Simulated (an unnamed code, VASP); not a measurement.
# Cross-check of NaBeBr3 between VASP and the unnamed code, part 2 of 2

One calculation is typed for both programs; each brings its own data sets. How far apart do they land? The cell is generated by rule, not measured, and may not be a known phase. The cell is taken from a series of runs on this material, whose earlier steps may have relaxed, scaled, displaced or heated it; both programs get it as it stands.

VASP 6.6.1 and the unnamed code.

So far: The starting structure; VASP: relaxation of cell and atoms, PBE.

The structure was built from a prototype and need not be the compound's stable phase.

## Step 3: unnamed code: relaxation of cell and atoms, PBE

Level of this step: the unnamed code beside VASP: Kohn-Sham DFT, plane waves, PBE (unnamed code).

Unnamed-code runs on norm-conserving files, of PseudoDojo where its log says so.

The same cell, functional, mesh and smearing now go to the unnamed code, which takes its cutoff from its data sets.

Contents of input.yaml:

```yaml
crystal:
  lattice:
    - [4.6754, 0.0, 0.0]
    - [0.0, 4.6754, 0.0]
    - [0.0, 0.0, 4.6754]
  atoms:
    - { symbol: Na, position: [0.0, 0.0, 0.0] }
    - { symbol: Be, position: [0.5, 0.5, 0.5] }
    - { symbol: Br, position: [0.5, 0.5, 0.0] }
    - { symbol: Br, position: [0.5, 0.0, 0.5] }
    - { symbol: Br, position: [0.0, 0.5, 0.5] }
kpoints:
  mp_grid: { grid: [4, 4, 4] }
hamiltonian:
  xc: pbe
  pseudopotentials: { kind: nc, accuracy: standard }
scf:
  occupations: { method: gaussian, width: 0.1 }
output:
  forces: true
  stress: true
  eigenvalues: true
relax:
  adjacent_minimum: "off"
  f_tol: 0.05
  max_steps: 80
  cell: { stress_tol: 0.5 }
```

Started as:

```
dft run input.yaml --threads 4 --pin off --max-ram 8192MiB --backend cpu --events-out ev --progress --plain --runs-dir out
```

Numbers of over 12 decimals in the logs are rounded to 6 here.

What it wrote:

```text
The last accepted step is kept in <dir> (removed where the run ends without a failure and the disk answers)
Engine: dft, aarch64-unknown-linux-gnu
Pseudopotentials: kind: nc
Pseudopotential: Na, nc, valence charge 9, recommended cutoff 1197.300995 eV (normal), Na.nc.paw (PseudoDojo's, or run here from an input of PseudoDojo's; its table is named by hamiltonian.pseudopotentials.accuracy)
Pseudopotential: Be, nc, valence charge 4, recommended cutoff 1197.300995 eV (normal), Be.nc.paw (PseudoDojo's, or run here from an input of PseudoDojo's; its table is named by hamiltonian.pseudopotentials.accuracy)
Pseudopotential: Br, nc, valence charge 7, recommended cutoff 625.861884 eV (normal), Br.nc.paw (PseudoDojo's, or run here from an input of PseudoDojo's; its table is named by hamiltonian.pseudopotentials.accuracy)
Functional definition: PBE
  parameter kappa = 0.804
  parameter beta = 0.066725
  exchange = pbe_x(kappa = kappa, mu = beta*pi^2/3)
  correlation = pbe_c(beta = beta)
Crystal: 5 atoms, lattice volume = 102.201 Å³
Basis set: ecut = 1197.300995 eV, 9771 PW (Γ), exchange–correlation on 108×108×108 points (8 copies of the dense FFT grid, shifted against one another)
Bands: 22, of which v1, the nominal top of the filled ones, is band 17 counted from 1 (16 counted from 0)
Symmetry: 48 space group operations
Space group: Pm-3m (ITA 221), of the structure as read, at distance tolerance 4.7e-5 Å
k-points: 10 of 64
Non-local potential: Na, projectors of the file, l = 0: 2, l = 1: 2
Non-local potential: Be, projectors of the file, l = 0: 2, l = 1: 2
Non-local potential: Br, projectors of the file, l = 0: 2, l = 1: 2, l = 2: 2
Initial density: superposition of atomic densities (chi_scale 0.1, normalization cell, long waves kept (reshape's long-wave potential 0.00 eV rms))
Initial wavefunctions: pseudopotential atomic-orbital guess
Functional: x = pbe(κ = 0.804, μ = 0.219515), c = pbe(β = 0.066725)
SCF iter   1: F=—  HF=-2913.280749 eV  |F-HF|=—  |Δ(HF+E_count)|=         —  Δρ=6.13e-2  dr2=2.47e0  ethr=3.10e-3  ⟨swp⟩=7.6  Hψ=1283  notcnv=0
preconditioner: auto → Resta (q_TF=auto, 2.271 Å⁻¹)  ε∞=3.7  [insulator: Δε(μ)=0.723 eV  Ē_g=11.009 eV  σ=0.100 eV  W_gap=1.00  n_scr=18 (ndim 8)  ℏωp=18.0 eV  f_vac=0.000  D(μ)=0.00/eV (n_scr^D=0)  ε∞_Penn≈3.7]
SCF iter   2: F=—  HF=-2912.209771 eV  |F-HF|=—  |Δ(HF+E_count)|=    1.07e0  Δρ=2.08e-2  dr2=5.18e-1  ethr=3.10e-3  ⟨swp⟩=3.0  Hψ=516  notcnv=0  defer=7
SCF iter   3: F=—  HF=-2911.940680 eV  |F-HF|=—  |Δ(HF+E_count)|=   2.69e-1  Δρ=7.04e-3  dr2=4.68e-2  ethr=1.52e-3  ⟨swp⟩=3.0  Hψ=434  notcnv=0  defer=8
SCF iter   4: F=—  HF=-2911.920594 eV  |F-HF|=—  |Δ(HF+E_count)|=   2.01e-2  Δρ=1.05e-3  dr2=7.31e-4  ethr=1.38e-4  ⟨swp⟩=2.4  Hψ=355  notcnv=0  defer=9
SCF iter   5: F=—  HF=-2911.920852 eV  |F-HF|=—  |Δ(HF+E_count)|=   2.58e-4  Δρ=2.39e-4  dr2=4.50e-5  ethr=2.15e-6  ⟨swp⟩=2.0  Hψ=338  notcnv=0  defer=9
SCF iter   6: F=—  HF=-2911.920548 eV  |F-HF|=—  |Δ(HF+E_count)|=   3.05e-4  Δρ=2.90e-5  dr2=7.91e-7  ethr=1.32e-7  ⟨swp⟩=2.2  Hψ=373  notcnv=0  defer=9
SCF iter   7: F=-2911.920549 eV  HF=-2911.920549 eV  |F-HF|=5.34e-8  |Δ(HF+E_count)|=   1.44e-6  Δρ=5.91e-6  dr2=3.23e-8  ethr=2.94e-10  ⟨swp⟩=13.0  Hψ=1348  notcnv=0
SCF 1 converged in 7 iterations: F = -2911.920549 eV  dr2 = 3.23e-8
relax step   1: F+E_penalty+E_count = -2911.92054904 eV  Δ(F+E_penalty+E_count) = +0.000e0 eV  max|allowed force component| = 4.464e-29 eV/Å  Δτ_max = 0.0000 Å  P = +8.794 GPa  Ω = 102.201 Å³  (7 SCF iters, dr2 threshold 1.00e-7 eV, accepted)
[...]
relax step   2: F+E_penalty+E_count = -2912.36028543 eV  Δ(F+E_penalty+E_count) = -4.397e-1 eV  max|allowed force component| = 4.582e-30 eV/Å  Δτ_max = 0.0000 Å  P = +1.164 GPa  Ω = 117.693 Å³  energy of the carried Pulay correction = -4.729e-4 eV  (6 SCF iters, dr2 threshold 5.00e-7 eV, accepted)
[...]
relax step   3: F+E_penalty+E_count = -2912.37233543 eV  Δ(F+E_penalty+E_count) = -1.205e-2 eV  max|allowed force component| = 1.762e-28 eV/Å  Δτ_max = 0.0000 Å  P = +0.249 GPa  Ω = 120.476 Å³  energy of the carried Pulay correction = -5.509e-4 eV  (5 SCF iters, dr2 threshold 5.00e-7 eV, accepted)
[...]
relax step   4: F+E_penalty+E_count = -2912.37584018 eV  Δ(F+E_penalty+E_count) = -3.505e-3 eV  max|allowed force component| = 6.356e-29 eV/Å  Δτ_max = 0.0000 Å  P = +0.336 GPa  Ω = 120.476 Å³  stress off target by 3.36e-1 GPa  SCF on the basis re-selected at this cell (its energy is not comparable with the rows above)  (4 SCF iters)
basis re-selected at this cell: Δ(F+E_penalty+E_count) = -3.505e-3 eV, ΔP = +0.087 GPa vs the last step (what re-selecting the basis moved, of the pressure what is left beyond the Pulay correction that the steps carried, after the strain that the cell walked since its last selection, with what the two solves' SCF thresholds leave and, on support functions, any second-order correction that the steps lacked; it is no measure of the basis error at this ecutwfc). The dense FFT grid was sized anew with the basis: this SCF ran on 60×60×60 points, the steps before it on 54×54×54, so part of this shift can come from that change (see relax.cell in the input reference). [rest of the remark cut]
SCF converged after 4 iterations
Free energy (F): -2912.375840 eV
Harris-Foulkes:  -2912.375840 eV  (|F-HF|=4.40e-10)
Internal energy: -2912.375840 eV  (E = F + TS)
E sigma→0 (E₀):  -2912.375840 eV
Fermi energy:    3.915236 eV
--- Per-component energies (eV) ---
  E_band       = -455.760000
  E_kinetic    = 1347.173357
  E_local      = -2149.870089  (includes V_loc(G=0)·N_el)
  E_nonlocal   = -465.256887
  E_hartree    = 719.736805
  E_xc         = -676.632511
  E_vxc        = -627.280239  (∫ρ·V_xc dr)
  E_ewald      = -1687.526516
  E_smearing   = -0.000000  (= −TS)
  E_closure    = 0.000000  (closes the sum)
  Σ components = -2912.375840   (vs F -2912.375840, Δ=0.00e0)
--- Forces (eV/Å), atoms counted from 1 ---
  atom   1  Na    -0.00000000     0.00000000    -0.00000000
  atom   2  Be    -0.00000000     0.00000000    -0.00000000
  atom   3  Br    -0.00000000     0.00000000     0.00000000
  atom   4  Br     0.00000000     0.00000000     0.00000000
  atom   5  Br     0.00000000     0.00000000     0.00000000
  max |Σ_I F_I| component: 1.06e-28 eV/Å
--- Stress (GPa, compression-positive) ---
        0.336059      -0.000000       0.000000
       -0.000000       0.336059       0.000000
        0.000000       0.000000       0.336059
  P = ⅓ Tr σ = 0.3361 GPa (3.361 kbar)
--- Band table (eV; the first three rows and the last of 10) ---
  k-point 0: bands = [... 13 lower, 2.2850, 2.6488, 2.6488, 2.6488, 4.3971, 6.7095, 10.2584, 10.2584, ... 1 higher]
  k-point 1: bands = [... 13 lower, 2.0035, 2.0977, 2.5393, 2.5393, 5.3784, 7.6730, 10.0684, 10.7985, ... 1 higher]
  k-point 2: bands = [... 13 lower, 1.6183, 1.9266, 2.5235, 2.5235, 7.3669, 7.8381, 9.1460, 9.8510, ... 1 higher]
  k-point 9: bands = [... 13 lower, 2.4111, 3.4167, 3.4167, 3.4167, 7.0604, 7.3165, 7.3165, 7.3165, ... 1 higher]
--- Relaxed structure (3 steps of the walk, 3 accepted, 1 SCFs on fresh bases) ---
  F+E_penalty+E_count = -2912.37584018 eV   max|allowed force component| = 6.356e-29 eV/Å   (the final SCF, on the basis selected at the relaxed cell)
  cell:  # Å, volume = 120.4763 Å³
    - [4.938941, 0, 0]
    - [0, 4.938941, 0.0]
    - [0, 0.0, 4.938941]
  atoms:
    - { symbol: Na, position: [0, 0, 0] }
    - { symbol: Be, position: [0.500000, 0.500000, 0.500000] }
    - { symbol: Br, position: [0.500000, 0.500000, 0] }
    - { symbol: Br, position: [0.500000, 0, 0.500000] }
    - { symbol: Br, position: [0, 0.500000, 0.500000] }
```

Wall time 5.5 s (4 threads of Arm Neoverse V2, shared host); peak memory 0.71 GiB.

## Step 4: Comparison

Known differences besides the potentials themselves: the data sets hold 34 valence electrons in the unnamed code (on norm-conserving files, of PseudoDojo where its log says so) and 30 in VASP; the cutoff is 1197.3 eV in the unnamed code and 600 eV in VASP; the unnamed code adds a Pulay correction to the stress that steers its cell, VASP none. Total energies have different zeros and are not compared.

Compared:

```
                                         quantity  unnamed   VASP  difference
                                      volume (Å³)  120.48  121.97     -1.23 %
edge a after relaxation, in the typed setting (Å)   4.939   4.959     -0.41 %
```

## Step 5: Summary of results

| Quantity | Value |
| --- | --- |
| difference in volume (relaxation of cell and atoms, PBE) | -1.2 % |

**Reading.** The difference in volume is -1.2 % (relaxation of cell and atoms, PBE), at about the 1.2 % picked in this series as the mark of a large difference, as far as the stopping tolerances let one tell. The data sets hold unlike numbers of valence electrons (34 in the unnamed code and 30 in VASP), so part of the differences may come from the potentials. What causes the difference of the relaxation of cell and atoms, PBE pair stays open here. Such differences can come from data sets, numerical settings and the points named under the comparisons, not from the functional's error against experiment.

[Lines on the potential files, build, host, timing and source positions are cut from VASP's logs without a mark.]

[Logs are printed without paths, hosts, clocks, repeated set-up lines and the standing remarks that a program may print on its own settings, such as how far it seeks lower states.]

[Hosts, paths, dates, database ids (printed as entryN), source tags and the programs' standing remarks are cut or masked in the printed files.]

[VASP runs that did not converge can be left out without a line of their own.]
